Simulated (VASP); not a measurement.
Input:

```
CELL_PARAMETERS angstrom
      0.00000     2.39016     2.39016
      2.40822    -0.01806     2.40822
      2.40822     2.40822    -0.01806
ATOMIC_POSITIONS crystal
  B  0.00000 0.00000 0.00000
  As 0.25000 0.25000 0.25000
```

These are PBE GGA, VASP's PBE PAW potentials (set 64) (plane waves; VASP) values and carry that method's errors. Settings: 600 eV cut-off, 10×10×10 Γ-centred mesh, Gaussian smearing of 0.050 eV, potentials B As.

Q: Estimate the energy per atom (σ→0).

A: 
- energy per atom (σ→0): -5.706 eV/atom

Only differences to runs with the same potentials and settings are physical.

The compound is BAs in the zinc blende structure. This cell was strained or had an atom moved on purpose.
